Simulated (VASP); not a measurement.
These are PBE GGA, VASP's PBE PAW potentials (set 64) (plane waves; VASP) values and carry that method's errors.

VASP input:

**KPOINTS**
```
Automatic mesh
0
G
  8 8 5
```

**KPOINTS_OPT**
```
k-points along high-symmetry lines
6
Line-mode
Reciprocal
  0.000000   0.000000   0.000000 ! GAMMA
  0.500000   0.000000   0.000000 ! M

  0.500000   0.000000   0.000000 ! M
  0.333333   0.333333   0.000000 ! K

  0.333333   0.333333   0.000000 ! K
  0.000000   0.000000   0.000000 ! GAMMA

  0.000000   0.000000   0.000000 ! GAMMA
  0.000000   0.000000   0.500000 ! A

  0.000000   0.000000   0.500000 ! A
  0.500000   0.000000   0.500000 ! L

  0.500000   0.000000   0.500000 ! L
  0.333333   0.333333   0.500000 ! H

  0.333333   0.333333   0.500000 ! H
  0.000000   0.000000   0.500000 ! A

  0.500000   0.000000   0.500000 ! L
  0.500000   0.000000   0.000000 ! M

  0.333333   0.333333   0.500000 ! H
  0.333333   0.333333   0.000000 ! K
```

INCAR:
```
PREC = Accurate
LASPH = .TRUE.   # aspherical one-centre terms
ISMEAR = 0
SIGMA = 0.1
LCHARG = .FALSE.
NELM = 100   # most electronic steps
LMAXMIX = 6   # l cut-off of mixed one-centre charges
ISIF = 2
ENCUT = 400
LWAVE = .FALSE.
GGA = PE
ALGO = Normal   # blocked Davidson
EDIFF = 1E-6
NBANDS = 28
LREAL = .FALSE.
SYSTEM = W2C
```

POSCAR:
```
W2C
1
    3.0700500000     0.0000000000     0.0000000000
   -1.5350250000     2.6587410000     0.0000000000
    0.0000000000     0.0000000000     4.6784300000
W C
2 1
Direct
  0.3333330000   0.6666670000   0.7463300000
  0.6666670000   0.3333330000   0.2536700000
  0.0000000000   0.0000000000   0.0000000000
```

POTCAR, in this order: W_sv C (PBE.64 set). Program: vasp_std.

Output of the run:

### OSZICAR
```
       N       E                     dE             d eps       ncg     rms          rms(c)
DAV:   1     0.304752776491E+03    0.30475E+03   -0.15428E+04  2248   0.111E+03
DAV:   2    -0.260049155433E+02   -0.33076E+03   -0.31672E+03  2448   0.373E+02
DAV:   3    -0.387341732521E+02   -0.12729E+02   -0.12487E+02  2552   0.756E+01
DAV:   4    -0.388499129946E+02   -0.11574E+00   -0.11555E+00  2440   0.770E+00
DAV:   5    -0.388508847215E+02   -0.97173E-03   -0.97172E-03  2432   0.715E-01    0.375E+01
DAV:   6    -0.351789473904E+02    0.36719E+01   -0.60001E+00  2640   0.215E+01    0.118E+01
DAV:   7    -0.350242639044E+02    0.15468E+00   -0.11000E+00  2316   0.709E+00    0.620E+00
DAV:   8    -0.349839836391E+02    0.40280E-01   -0.90334E-02  2424   0.221E+00    0.639E-01
DAV:   9    -0.349804013546E+02    0.35823E-02   -0.57391E-03  2416   0.760E-01    0.255E-01
DAV:  10    -0.349800494977E+02    0.35186E-03   -0.12526E-03  2436   0.298E-01    0.791E-02
DAV:  11    -0.349800236455E+02    0.25852E-04   -0.96655E-05  2768   0.110E-01    0.209E-02
DAV:  12    -0.349800243641E+02   -0.71862E-06   -0.94827E-06  2484   0.312E-02
   1 F= -.34980024E+02 E0= -.34976303E+02  d E =-.744272E-02
       N       E                     dE             ncg
       N       E                     dE             ncg
```

File OUTCAR:
```
------------------------ aborting loop because EDIFF is reached ----------------------------------------
  FORCE on cell =-STRESS in cart. coord.  units (eV):
  Direction    XX          YY          ZZ          XY          YZ          ZX
  --------------------------------------------------------------------------------------
  Total       -0.2561847     -0.2561847     -0.7555768     -0.0000000      0.0000000     -0.0000000
  in kB      -10.7483592    -10.7483568    -31.7006066     -0.0000000      0.0000000     -0.0000000
  external PRESSURE =     -17.7324409 kB  Pullay stress =       0.0000000 kB
  volume of cell :       38.19
      direct lattice vectors                 reciprocal lattice vectors
     3.070050000  0.000000000  0.000000000     0.325727594  0.188058935  0.000000000
    -1.535025000  2.658741000  0.000000000     0.000000000  0.376117869  0.000000000
     0.000000000  0.000000000  4.678430000     0.000000000  0.000000000  0.213746919
  FREE ENERGIE OF THE ION-ELECTRON SYSTEM (eV)
  ---------------------------------------------------
  free  energy   TOTEN  =       -34.9800243641 eV

  energy  without entropy=      -34.9725816476  energy(sigma->0) =      -34.97630301
```
(Selected blocks of OUTCAR.)

OUTCAR:
```
 val. band max:       11.5069629445   @ k =   0.2500   0.0000   0.2000

 cond. band min:      11.5349516704   @ k =   0.0000   0.2500   0.2000


 Fermi energy:        11.5271065828

 k-point     1 :       0.0000    0.0000    0.0000
  band No.  band energies     occupation
      1     -63.3026      2.00000
      2     -63.2273      2.00000
      3     -27.9588      2.00000
      4     -27.3698      2.00000
      5     -27.3698      2.00000
      6     -27.2352      2.00000
      7     -27.2352      2.00000
      8     -27.0743      2.00000
      9      -3.0900      2.00000
     10       3.1152      2.00000
     11       6.1008      2.00000
     12       6.1009      2.00000
     13       7.5451      2.00000
     14      10.0531      2.00000
     15      10.1691      2.00000
     16      10.1691      2.00000
     17      10.4529      2.00000
     18      10.4530      2.00000
     19      12.0786      0.00000
     20      12.0787      0.00000
     21      13.0838      0.00000
     22      18.2841      0.00000
     23      18.9395      0.00000
     24      18.9395      0.00000
     25      21.9165      0.00000
     26      24.9402      0.00000
     27      27.1923      0.00000
     28      27.1985      0.00000

 k-point     2 :       0.1250    0.0000    0.0000
  band No.  band energies     occupation
      1     -63.2961      2.00000
      2     -63.2258      2.00000
      3     -27.9199      2.00000
      4     -27.4415      2.00000
      5     -27.3973      2.00000
      6     -27.3060      2.00000
      7     -27.2406      2.00000
      8     -27.0941      2.00000
      9      -2.7935      2.00000
     10       3.5365      2.00000
     11       5.1285      2.00000
     12       6.1452      2.00000
     13       7.8889      2.00000
     14       9.1619      2.00000
     15       9.7604      2.00000
     16      10.1735      2.00000
     17      10.5785      2.00000
     18      10.6481      2.00000
     19      12.7529      0.00000
     20      12.7891      0.00000
...
```

At this cut-off the stress carries a Pulay error, which pulls relaxed volumes low. Unless said otherwise, spin-orbit coupling is left out, though it shifts the bands of the heavy elements here.

The structure comes from a computed database's W2C entry; how it stands against other phases isn't given here. The cell was not relaxed at this level. The run is one of a series of settings (NBANDS = 28 against the base run), some of them coarse on purpose.
